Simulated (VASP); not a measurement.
Given:

```
Ni
1.0
    2.44802     0.00000     0.00000
   -1.22401     2.12005     0.00000
    0.00000     0.00000     4.07281
Ni
2
Cartesian
  0.00000   1.41337   1.01820
  1.22401   0.70668   3.05461
```

Method: LDA (Ceperley-Alder, Perdew-Zunger), VASP's LDA PAW potentials (set 64) (plane waves; VASP 6.6.1). Numerical set-up: 400 eV cut-off, 15×15×8 Γ-centred mesh, first-order Methfessel-Paxton smearing of 0.10 eV, potentials Ni.

Energy and stress use the plane-wave basis of the starting cell. The run has a spin-polarised start.

Question: The ions, cell shape and volume are relaxed. Which structure does the run end with?

Answer: 
```
Ni
1.0
    2.41578     0.00000     0.00000
   -1.20789     2.09213     0.00000
    0.00000     0.00000     3.96970
Ni
2
Direct
  0.33333   0.66667   0.25000
  0.66667   0.33333   0.75000
```
Space group P6_3/mmc (194), at a tolerance of 0.03 Å. The cell ends with 1.23 μB, on the sites 0.61 0.61 μB.

Question: How do energy and volume change from the first to the last step?

Answer: The energy (σ→0) changes by -21.1 meV/atom and the volume by -5.1 %, in 8 ionic steps.

The structure comes from a computed database's Ni entry (P6_3/mmc); how it stands against other phases isn't given here. This run relaxes it. Symmetry was kept, so distortions that lower it aren't found.
